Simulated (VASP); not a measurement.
# LuAsRh in VASP: a series of runs

Runs on LuAsRh. Level: LDA. Tasks: single point.

Everything below comes from runs of VASP 6.6.1. Logs are shortened: lines on timing, memory, paths and dates and some standing lists are left out, and cuts for length are marked.

## (1) The slab as given

The cell holds a slab with vacuum, 12 atoms: a = 4.060 Å, b = 7.477 Å, c = 16.957 Å, α = 90.00°, β = 90.00°, γ = 82.35°.

The cell was built by a generator and needn't be a form met in nature.

## (2) Single point, LDA

File INCAR:

```
SYSTEM = LuAsRh
PREC = Accurate
ENCUT = 520
EDIFF = 1E-6
ISMEAR = 1
SIGMA = 0.15
LREAL = .False.
LASPH = .True.
NELM = 100
ALGO = Fast
ISIF = 2
LWAVE = .False.
LCHARG = .False.
GGA = CA
NBANDS = 102
```

File KPOINTS:

```
regular mesh
0
Gamma
  4 2 1
  0 0 0
```

File POSCAR:

```
LuAsRh
1.0
    4.0597280000      0.0000000000      0.0000000000
    0.9951190000      7.4102230000      0.0000000000
    0.0000000000      0.0000000000     16.9565230000
As Rh Lu
4 4 4
Direct
    0.0152348124      0.8988149210      0.1541694014
    0.0770332967      0.7700704824      0.3764134900
    0.3074755794      0.3559250511      0.2082943537
    0.3548554093      0.2193210650      0.4328458729
    0.1879397540      0.5817411973      0.1132762300
    0.2426758079      0.4351029652      0.3394089107
    0.4579921665      0.0635013278      0.1643074468
    0.5085434668      0.9321295729      0.3951992988
    0.5664031335      0.8221733678      0.0169416218
    0.6616974709      0.6763816689      0.2453835612
    0.8468644814      0.2792887609      0.0777835763
    0.9317598004      0.1385167491      0.3075749669
```

Potentials or basis: VASP PAW PBE potentials, release 64 (As, Rh_pv, Lu).

Run with:

```console
$ cat potpaw_PBE.64/As/POTCAR potpaw_PBE.64/Rh_pv/POTCAR potpaw_PBE.64/Lu/POTCAR > POTCAR
$ mpirun -np 1 vasp_std > vasp.out
```

OUTCAR:

```text
SYSTEM = LuAsRh
   PREC = Accurate
   ENCUT = 520
   EDIFF = 1E-6
   ISMEAR = 1
   LREAL = .False.
   LASPH = .True.
   NELM = 100
   ISIF = 2
   GGA = CA

 ion  position               nearest neighbor table
   1  0.015  0.899  0.154-   7 2.32   7 2.43   5 2.48  10 2.80   9 3.06  11 3.12  12 3.15   9 3.23
                            10 3.30
   2  0.077  0.770  0.376-   8 2.28   8 2.48   6 2.58  10 2.93  12 2.98  10 3.26
   3  0.307  0.356  0.208-   6 2.31   7 2.31   5 2.34  12 2.91  11 3.00  10 3.02  11 3.11  12 3.29

   4  0.355  0.219  0.433-   8 2.25   6 2.26  12 2.85  12 3.16
   5  0.188  0.582  0.113-   3 2.34   1 2.48  11 2.87   9 3.00  10 3.10  10 3.11  11 3.32   9 3.33

   6  0.243  0.435  0.339-   4 2.26   3 2.31   2 2.58  12 2.75  10 3.08  10 3.20  12 3.37
   7  0.458  0.064  0.164-   3 2.31   1 2.32   1 2.43  11 2.82   9 3.08  11 3.14  12 3.19  10 3.21
                            12 3.23
   8  0.509  0.932  0.395-   4 2.25   2 2.28   2 2.48  12 2.87  12 3.02  10 3.19
   9  0.566  0.822  0.017-   5 3.00   1 3.06   7 3.08   1 3.23   5 3.33
  10  0.662  0.676  0.245-   1 2.80   2 2.93   3 3.02   6 3.08   5 3.10   5 3.11   8 3.19   6 3.20
                             7 3.21   2 3.26   1 3.30
  11  0.847  0.279  0.078-   7 2.82   5 2.87   3 3.00   3 3.11   1 3.12   7 3.14   5 3.32
  12  0.932  0.139  0.308-   6 2.75   4 2.85   8 2.87   3 2.91   2 2.98   8 3.02   1 3.15   4 3.16
                             7 3.19   7 3.23   3 3.29   6 3.37

  LATTYP: Found a simple monoclinic cell.
 ALAT       =     4.0597280000
 B/A-ratio  =     4.1767633201
 C/A-ratio  =     1.8416853836
 COS(beta)  =    -0.1330952756

  Lattice vectors:

 A1 = (   4.0597280000,   0.0000000000,   0.0000000000)
 A2 = (   0.0000000000,   0.0000000000,  16.9565230000)
 A3 = (  -0.9951190000,  -7.4102230000,   0.0000000000)

Analysis of symmetry for initial positions (statically):
=====================================================================
 Subroutine PRICEL returns:
 Original cell was already a primitive cell.

 Routine SETGRP: Setting up the symmetry group for a
 simple monoclinic supercell.

 Subroutine GETGRP returns: Found  1 space group operations
 (whereof  1 operations were pure point group operations)
 out of a pool of  4 trial point group operations.

The static configuration has the point symmetry C_1 .

Analysis of symmetry for dynamics (positions and initial velocities):
=====================================================================
 Subroutine PRICEL returns:
 Original cell was already a primitive cell.

 Routine SETGRP: Setting up the symmetry group for a
 simple monoclinic supercell.

 Subroutine GETGRP returns: Found  1 space group operations
 (whereof  1 operations were pure point group operations)
 out of a pool of  4 trial point group operations.

The dynamic configuration has the point symmetry C_1 .

 Subroutine INISYM returns: Found  1 space group operations
 (whereof  1 operations are pure point group operations),
 and found     1 'primitive' translations

----------------------------------------------------------------------------------------

                                     Primitive cell

  volume of cell :     510.1114

  direct lattice vectors                    reciprocal lattice vectors
     4.059728000  0.000000000  0.000000000     0.246321921 -0.033078576  0.000000000
     0.995119000  7.410223000  0.000000000     0.000000000  0.134948705  0.000000000
     0.000000000  0.000000000 16.956523000     0.000000000  0.000000000  0.058974355

  length of vectors
     4.059728000  7.476741719 16.956523000     0.248533058  0.134948705  0.058974355

  position of ions in fractional coordinates (direct lattice)
     0.015234812  0.898814921  0.154169401
     0.077033297  0.770070482  0.376413490
     0.307475579  0.355925051  0.208294354
     0.354855409  0.219321065  0.432845873
     0.187939754  0.581741197  0.113276230
     0.242675808  0.435102965  0.339408911
     0.457992166  0.063501328  0.164307447
     0.508543467  0.932129573  0.395199299
     0.566403134  0.822173368  0.016941622
     0.661697471  0.676381669  0.245383561
     0.846864481  0.279288761  0.077783576
     0.931759800  0.138516749  0.307574967

  ion indices of the primitive-cell ions
   primitive index   ion index
                 1           1
                 2           2
                 3           3
                 4           4
                 5           5
                 6           6
                 7           7
                 8           8
                 9           9
                10          10
                11          11
                12          12

----------------------------------------------------------------------------------------

 KPOINTS: regular mesh

Automatic generation of k-mesh.
 Grid dimensions read from file:
 generate k-points for:    4    2    1

 Generating k-lattice:

  Cartesian coordinates                     Fractional coordinates (reciprocal lattice)
     0.061580480 -0.008269644  0.000000000     0.250000000  0.000000000  0.000000000
     0.000000000  0.067474353  0.000000000     0.000000000  0.500000000  0.000000000
     0.000000000  0.000000000  0.058974355     0.000000000  0.000000000  1.000000000

  Length of vectors
     0.062133265  0.067474353  0.058974355

  Shift w.r.t. Gamma in fractional coordinates (k-lattice)
     0.000000000  0.000000000  0.000000000

 Subroutine IBZKPT returns following result:
 ===========================================

 Found      6 irreducible k-points:

 Following reciprocal coordinates:
            Coordinates               Weight
  0.000000  0.000000  0.000000      1.000000
  0.250000  0.000000  0.000000      2.000000
  0.500000  0.000000  0.000000      1.000000
  0.000000  0.500000  0.000000      1.000000
  0.250000  0.500000  0.000000      2.000000
  0.500000  0.500000  0.000000      1.000000
   k-points           NKPTS =      6   k-points in BZ     NKDIM =      6   number of bands    NBANDS=    102
   number of dos      NEDOS =    301   number of ions     NIONS =     12
   total plane-waves  NPLWV = 211680
   dimension x,y,z NGX =    30 NGY =   56 NGZ =  126
   dimension x,y,z NGXF=    60 NGYF=  112 NGZF=  252
   ions per type =               4   4   4
   NGX,Y,Z   is equivalent  to a cutoff of  12.29, 12.45, 12.35 a.u.
   NGXF,Y,Z  is equivalent  to a cutoff of  24.57, 24.90, 24.71 a.u.
 SYSTEM =  LuAsRh
   PREC   = accura    normal or accurate (medium, high low for compatibility)
   ISTART =      0    job   : 0-new  1-cont  2-samecut
   ICHARG =      2    charge: 1-file 2-atom 10-const
   ISPIN  =      1    spin polarized calculation?
   LNONCOLLINEAR =      F non collinear calculations
   LSORBIT =      F    spin-orbit coupling
   LASPH  =      T    aspherical Exc in radial PAW
   ENCUT  =  520.0 eV  38.22 Ry    6.18 a.u.   7.55 13.90 31.53*2*pi/ulx,y,z
   NELM   =    100;   NELMIN=  2; NELMDL= -5     # of ELM steps
   EDIFF  = 0.1E-05   stopping-criterion for ELM
   LREAL  =      F    real-space projection
   EDIFFG = 0.1E-04   stopping-criterion for IOM
   NSW    =      0    number of steps for IOM
   IBRION =     -1    ionic relax: 0-MD 1-quasi-New 2-CG
   NFREE  =      0    steps in history (QN), initial steepest desc. (CG)
   ISIF   =      2    stress and relaxation
   ISYM   =      2    0-nonsym 1-usesym 2-fastsym
   POTIM  = 0.5000    time-step for ionic-motion
   TEBEG  =    0.0;   TEEND  =   0.0 temperature during run
   PSTRESS=    0.0 pullay stress
   NELECT =     180.0000    total number of electrons
   NUPDOWN=      -1.0000    fix difference up-down
   EMIN   =  10.00;   EMAX   =-10.00  energy-range for DOS
   EFERMI =   0.00;   METHOD = LEGACY
   ISMEAR =     1;   SIGMA  =   0.15  broadening in eV -4-tet -1-fermi 0-gaus
   EFERMI_NEDOS =   21; number of points for ismear=-14 and -15
   IALGO  =     68    algorithm
   IMIX   =      4    mixing-type and parameters
     AMIX     =   0.40;   BMIX     =  1.00
     AMIX_MAG =   1.60;   BMIX_MAG =  1.00
  volume/ion in A,a.u.               =      42.51       286.87
  Fermi-wavevector in a.u.,A,eV,Ry     =   1.156851  2.186131 18.208726  1.338304
  Thomas-Fermi vector in A             =   2.293467
   LORBIT       =      0    0 simple, 1 ext, 2 COOP (PROOUT), +10 PAW based schemes
   GGA     = CA    functional components
   LHFCALC =     F    Hartree Fock is set to
   AEXX    =    0.0000 exact exchange contribution
   IVDW    =     0    specifies the selected vdW correction
   LEPSILON=     F    determine dielectric tensor
   LRPA    =     F    only Hartree local field effects (RPA)
 non-spin polarized calculation
 RMM-DIIS sequential band-by-band and
 Methfessel and Paxton  Order N= 1 SIGMA  =   0.15
  energy-cutoff  :      520.00
  volume of cell :      510.11
 maximum number of plane-waves:     13774
   NGX = 15   NGY = 27   NGZ = 63

 number of electron     180.0000006 magnetization

 Free energy of the ion-electron system (eV)
  ---------------------------------------------------
  ext. energy  EPLUGINS =         0.00000000
  ---------------------------------------------------
  free energy    TOTEN  =       -80.65007385 eV

  energy without entropy =      -80.66445980  energy(sigma->0) =      -80.65486916

 E-fermi :   0.4384     XC(G=0):  -6.7102

 val. band max:        0.3916358723   @ k =   0.0000   0.0000   0.0000
 cond. band min:       0.4861724783   @ k =   0.5000   0.0000   0.0000
 fundamental gap:      0.0945366059
 Fermi energy:         0.4383523926

 k-point     1 :       0.0000    0.0000    0.0000
  band No.  band energies     occupation
      1     -56.8097      2.00000
      2     -56.2079      2.00000
      3     -55.6251      2.00000
      4     -55.3581      2.00000
      5     -45.8245      2.00000
      6     -45.7819      2.00000
[... 619 lines left out ...]
    101       2.5359     -0.00000
    102       3.0098     -0.00000

------------------------ aborting loop because EDIFF is reached ----------------------------------------

  FORCE on cell =-STRESS in cart. coord.  units (eV):
  Direction    XX          YY          ZZ          XY          YZ          ZX
  --------------------------------------------------------------------------------------
  -------------------------------------------------------------------------------------
  Total      -11.7874370     -8.7713161     -8.9171105      5.8765360     -0.7492189      1.6742819
  in kB      -37.0224326    -27.5492846    -28.0072012     18.4572488     -2.3531752      5.2586484
  external PRESSURE =     -30.8596394 kB  Pullay stress =       0.0000000 kB

 VOLUME and BASIS-vectors are now :
 -----------------------------------------------------------------------------
  energy-cutoff  :      520.00
  volume of cell :      510.11
      direct lattice vectors                 reciprocal lattice vectors
     4.059728000  0.000000000  0.000000000     0.246321921 -0.033078576  0.000000000
     0.995119000  7.410223000  0.000000000     0.000000000  0.134948705  0.000000000
     0.000000000  0.000000000 16.956523000     0.000000000  0.000000000  0.058974355

 POSITION                                       TOTAL-FORCE (eV/Angst)
 -----------------------------------------------------------------------------------
      0.95628      6.66042      2.61418        -0.334119     -0.480006     -0.625382
      1.07905      5.70639      6.38266        -1.036624     -0.835920     -0.756226
      1.60245      2.63748      3.53195         0.430255      0.476988     -0.292847
      1.65887      1.62522      7.33956         0.555461      0.093297      0.211038
      1.34189      4.31083      1.92077        -0.148136      0.719937     -1.258995
      1.41818      3.22421      5.75520        -0.065291      1.888927      0.387422
      1.92251      0.47056      2.78608         0.707038     -0.248390     -0.465133
      2.99213      6.90729      6.70121         1.208661     -1.041912     -0.079862
      3.11760      6.09249      0.28727        -0.126896     -0.734193      2.266835
      3.35939      5.01214      4.16085        -0.414990     -0.083671      0.169652
      3.71596      2.06959      1.31894         0.008879      0.470535      1.006878
      3.92053      1.02644      5.21540        -0.784238     -0.225592     -0.563381
 -----------------------------------------------------------------------------------
    total drift:                                0.004140      0.000929      0.002210

  FREE ENERGIE OF THE ION-ELECTRON SYSTEM (eV)
  ---------------------------------------------------
  free  energy   TOTEN  =       -80.6500738470 eV

  energy  without entropy=      -80.6644597974  energy(sigma->0) =      -80.65486916
```

Run time: 41 min. Hardware: 1 thread of Intel Xeon 6975P-C (Granite Rapids), shared host; peak memory 0.52 GiB.

Results:

| Item | Value |
| --- | --- |
| Free energy | -80.6501 eV |
| Largest force | 2.386 eV/Å |
| Band gap on the k mesh | none (metal or under the smearing width) |

Forces in eV/Å, atoms in the order of the input:
```
As  -0.334 -0.480 -0.625
As  -1.037 -0.836 -0.756
As   0.430  0.477 -0.293
As   0.555  0.093  0.211
Rh  -0.148  0.720 -1.259
Rh  -0.065  1.889  0.387
Rh   0.707 -0.248 -0.465
Rh   1.209 -1.042 -0.080
Lu  -0.127 -0.734  2.267
Lu  -0.415 -0.084  0.170
Lu   0.009  0.471  1.007
Lu  -0.784 -0.226 -0.563
```

Levels at points of the mesh, in eV from the Fermi level:
| k point | band 87 | band 88 | band 89 | band 90 | band 91 | band 92 | band 93 | band 94 |
| --- | --- | --- | --- | --- | --- | --- | --- | --- |
| (0.00, 0.00, 0.00) | -0.46 | -0.24 | -0.05 | 0.15 | 0.49 | 0.62 | 0.90 | 1.13 |
| (0.50, 0.00, 0.00) | -0.90 | -0.68 | -0.53 | -0.23 | 0.05 | 0.13 | 0.22 | 0.27 |
| (0.00, 0.50, 0.00) | -0.66 | -0.48 | -0.35 | -0.22 | 0.27 | 0.73 | 0.85 | 0.96 |
| (0.50, 0.50, 0.00) | -0.94 | -0.69 | -0.27 | -0.16 | -0.08 | 0.13 | 0.25 | 0.42 |

Caveat: the k mesh is coarse (spacing up to 0.42 Å⁻¹), so the values aren't converged; the PAW data sets were made with another functional, which shifts forces and pressure a little. Spin-orbit coupling is left out, which matters for the levels of Lu.

## (3) Single point, LDA

File INCAR:

```
  PREC = Accurate
  ENCUT = 520
  EDIFF = 1E-6
  ISMEAR = 1
  SIGMA = 0.15
  LREAL = F
  LASPH = T
  NELM = 100
  ALGO = Fast
  ISIF = 2
  LWAVE = F
  LCHARG = F
  GGA = CA
  NBANDS = 102
```

File KPOINTS:

```
regular mesh
0
Gamma
  4 2 1
```

File POSCAR:

```
LuAsRh
1.0
    4.0597280000      0.0000000000      0.0000000000
    0.9951190000      7.4102230000      0.0000000000
    0.0000000000      0.0000000000     16.9565230000
As Rh Lu
4 4 4
Direct
    0.0025714068      0.9002418686      0.1545363988
    0.0738009854      0.7718343969      0.3754671285
    0.3043543873      0.3515227544      0.2090589562
    0.3576958156      0.2177209782      0.4340397498
    0.1883779120      0.5837250782      0.1119306712
    0.2464337498      0.4365668887      0.3395361183
    0.4567592729      0.0632774479      0.1653538287
    0.5092683377      0.9327156551      0.3954253475
    0.5653466047      0.8223454274      0.0177916782
    0.6622997545      0.6773914901      0.2443216690
    0.8522689778      0.2789523338      0.0769803456
    0.9315677214      0.1366343496      0.3079676771
```

Potentials or basis: VASP PAW PBE potentials, release 64 (As, Rh_pv, Lu).

Run with:

```console
$ cat potpaw_PBE.64/As/POTCAR potpaw_PBE.64/Rh_pv/POTCAR potpaw_PBE.64/Lu/POTCAR > POTCAR
$ mpirun -np 1 vasp_std > vasp.out
```

Wall time 45 min (1 thread of Intel Xeon 6975P-C (Granite Rapids), shared host); peak memory 0.51 GiB.

It converged, with:

- Free energy: -80.6631 eV
- Largest force: 2.352 eV/Å
- Band gap on the k mesh: none (metal or under the smearing width)

Forces in eV/Å, atoms in the order of the input:
```
As   0.363 -0.415 -0.685
As  -0.848 -0.893 -0.700
As   0.428  1.238 -0.498
As   0.455  0.498 -0.035
Rh  -0.140  0.448 -0.914
Rh  -0.075  1.573  0.569
Rh   0.205 -0.572 -0.619
Rh   1.050 -1.240 -0.141
Lu  -0.139 -0.791  2.210
Lu  -0.547 -0.283  0.239
Lu  -0.019  0.509  1.063
Lu  -0.732 -0.071 -0.490
```

Levels at points of the mesh, in eV from the Fermi level:
```
           k point  band 88  band 89  band 90  band 91  band 92  band 93
(0.00, 0.00, 0.00)    -0.23    -0.05     0.16     0.50     0.62     0.90
(0.50, 0.00, 0.00)    -0.68    -0.51    -0.22     0.04     0.14     0.20
(0.00, 0.50, 0.00)    -0.50    -0.34    -0.21     0.29     0.71     0.88
(0.50, 0.50, 0.00)    -0.69    -0.28    -0.16    -0.09     0.13     0.25
```

Caveat: the k mesh is coarse (spacing up to 0.42 Å⁻¹), so the values aren't converged; the PAW data sets were made with another functional, which shifts forces and pressure a little.
